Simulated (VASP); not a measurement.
**RbCdCl₃ in VASP 6.6.1, single-point calculation**

INCAR

```
LCHARG = .FALSE.
NBANDS = 25
LWAVE = .FALSE.
LASPH = .TRUE.
GGA = PE
NSW = 0
NELM = 62
ENCUT = 520
PREC = Accurate
LREAL = .FALSE.
EDIFF = 1E-7
ISMEAR = -1
SIGMA = 0.02
IBRION = -1
ISIF = 2
```

KPOINTS

```
KPOINTS created by Atomic Simulation Environment
0
Monkhorst-Pack
6 6 6
0 0 0
```

POSCAR

```
Rb Cd Cl
 1.0000000000000000
     5.2123664483502177   -0.0000000000000000    0.0000000000000000
    -0.0000000000000000    5.2123664483502177    0.0000000000000000
    -0.0000000000000000    0.0000000000000000    5.2123664483502177
 Rb  Cd  Cl
   1   1   3
Cartesian
 -0.0000000000000000  0.0000000000000000 -0.0000000000000000
  2.6061832241751088  2.6061832241751088  2.6061832241751088
  2.6061832241751088  2.6061832241751088  0.0000000000000000
  2.6061832241751088 -0.0000000000000000  2.6061832241751088
 -0.0000000000000000  2.6061832241751088  2.6061832241751088
```

The recommended PBE PAW datasets give the neutral cell 42 valence electrons.

Command

```
mpirun -np 1 vasp_std
```

OSZICAR

```
N       E                     dE             d eps       ncg     rms          rms(c)
DAV:   1     0.319701274151E+03    0.31970E+03   -0.20259E+04   500   0.152E+03
DAV:   2     0.773657270126E+01   -0.31196E+03   -0.30614E+03   656   0.316E+02
DAV:   3    -0.148583424965E+02   -0.22595E+02   -0.22558E+02   591   0.913E+01
DAV:   4    -0.154356811304E+02   -0.57734E+00   -0.57701E+00   814   0.126E+01
DAV:   5    -0.154392785015E+02   -0.35974E-02   -0.35972E-02   653   0.953E-01    0.841E+00
DAV:   6    -0.144802110271E+02    0.95907E+00   -0.20970E+00   643   0.150E+01    0.706E+00
DAV:   7    -0.143816460449E+02    0.98565E-01   -0.70934E-01   605   0.534E+00    0.375E+00
DAV:   8    -0.143837355763E+02   -0.20895E-02   -0.12418E-01   623   0.338E+00    0.745E-01
DAV:   9    -0.143812567548E+02    0.24788E-02   -0.21568E-02   630   0.158E+00    0.242E-01
DAV:  10    -0.143816707631E+02   -0.41401E-03   -0.21915E-03   624   0.333E-01    0.564E-02
DAV:  11    -0.143817702896E+02   -0.99526E-04   -0.53589E-04   580   0.223E-01    0.624E-02
DAV:  12    -0.143817619576E+02    0.83319E-05   -0.13659E-04   612   0.107E-01    0.902E-03
DAV:  13    -0.143817628549E+02   -0.89726E-06   -0.97340E-06   614   0.209E-02    0.238E-03
DAV:  14    -0.143817629218E+02   -0.66861E-07   -0.42781E-07   633   0.428E-03
   1 F= -.14381763E+02 E0= -.14381763E+02  d E =-.632063E-11
```

Standard output (part)

```
POSCAR found type information on POSCAR RbCdCl
 POSCAR found :  3 types and       5 ions
 LDA part: xc-table for (Slater+PW92), standard interpolation
 POSCAR, INCAR and KPOINTS ok, starting setup
 WAVECAR not read
 entering main loop
```

From OUTCAR

```
k-points           NKPTS =     10   k-points in BZ     NKDIM =     10   number of bands    NBANDS=     25

   NELECT =      42.0000    total number of electrons

   dimension x,y,z NGX =    40 NGY =   40 NGZ =   40
   dimension x,y,z NGXF=    80 NGYF=   80 NGZF=   80

  energy-cutoff  :      520.00
  volume of cell :      141.61
      direct lattice vectors                 reciprocal lattice vectors
     5.212366448  0.000000000  0.000000000     0.191851438  0.000000000  0.000000000
     0.000000000  5.212366448  0.000000000     0.000000000  0.191851438  0.000000000
     0.000000000  0.000000000  5.212366448     0.000000000  0.000000000  0.191851438

 k-points in reciprocal lattice and weights: KPOINTS created by Atomic Simulation Env
   0.08333333  0.08333333  0.08333333       0.037
   0.25000000  0.08333333  0.08333333       0.111
   0.41666667  0.08333333  0.08333333       0.111
   0.25000000  0.25000000  0.08333333       0.111
   0.41666667  0.25000000  0.08333333       0.222
   0.41666667  0.41666667  0.08333333       0.111
   0.25000000  0.25000000  0.25000000       0.037
   0.41666667  0.25000000  0.25000000       0.111
   ...

 E-fermi :  -0.1086

 k-point     1 :       0.0833    0.0833    0.0833
  band No.  band energies     occupation
      1     -25.0636      2.00000
      2     -14.0441      2.00000
      3     -13.5327      2.00000
      4     -13.5327      2.00000
      5      -9.1512      2.00000
      6      -9.1512      2.00000
      7      -9.1440      2.00000
      8      -6.9602      2.00000
      9      -6.9602      2.00000
     10      -6.9598      2.00000
     11      -6.7624      2.00000
     12      -6.7624      2.00000
     13      -3.4745      2.00000
     14      -3.1498      2.00000
     15      -3.1498      2.00000
     16      -1.3850      2.00000
     17      -1.3850      2.00000
     18      -1.3727      2.00000
     19      -1.2911      2.00000
     20      -1.1091      2.00000
     21      -1.1091      2.00000
     22       1.7769      0.00000
     23       5.1046      0.00000
     24       6.4763      0.00000
     25       6.4763      0.00000

 k-point     2 :       0.2500    0.0833    0.0833
  band No.  band energies     occupation
      1     -25.0631      2.00000
      2     -13.9799      2.00000
      3     -13.5535      2.00000
      4     -13.5302      2.00000
      5      -9.1484      2.00000
      6      -9.1483      2.00000
      7      -9.1345      2.00000
      8      -7.0760      2.00000
      9      -6.9768      2.00000
     10      -6.9761      2.00000
     11      -6.9600      2.00000
     12      -6.7622      2.00000
     13      -3.5885      2.00000
     14      -3.0779      2.00000
     15      -2.7386      2.00000
     16      -1.7166      2.00000
     17      -1.5267      2.00000
     18      -1.3989      2.00000
     19      -1.2717      2.00000
     20      -1.1503      2.00000
     21      -1.1260      2.00000
     22       2.6598      0.00000
     23       5.6566      0.00000
     24       6.8280      0.00000
     25       6.9249      0.00000

 ...

  Total        1.2526827      1.2526827      1.2526827     -0.0000000      0.0000000     -0.0000000
  in kB       14.1725127     14.1725127     14.1725127     -0.0000000      0.0000000     -0.0000000
  external PRESSURE =      14.1725127 kB  Pullay stress =       0.0000000 kB

 POSITION                                       TOTAL-FORCE (eV/Angst)
 -----------------------------------------------------------------------------------
      0.00000      0.00000      0.00000         0.000000      0.000000      0.000000
      2.60618      2.60618      2.60618         0.000000      0.000000      0.000000
      2.60618      2.60618      0.00000         0.000000      0.000000      0.000000
      2.60618      0.00000      2.60618         0.000000      0.000000      0.000000
      0.00000      2.60618      2.60618         0.000000      0.000000      0.000000
 -----------------------------------------------------------------------------------
    total drift:                                0.000000      0.000000     -0.000000

  FREE ENERGIE OF THE ION-ELECTRON SYSTEM (eV)
  ---------------------------------------------------
  free  energy   TOTEN  =       -14.3817629218 eV

  energy  without entropy=      -14.3817629218  energy(sigma->0) =      -14.38176292
```

It converged. Results: gap between bands v and c on the k mesh 2.37 eV; least direct gap on the k mesh 2.89 eV; pressure 1.4 GPa. Band v is the last that the valence electrons fill when counted band by band, and c is the next.

The shifted mesh misses Γ, so a band edge there is missed.

On sound settings PBE gives a gap of 1.83 eV on its mesh and a pressure of 1.4 GPa for the intended cell.

The run took about 35 s on one core of a shared host (Intel Xeon Platinum 8488C) and held 0.26 GiB at most.
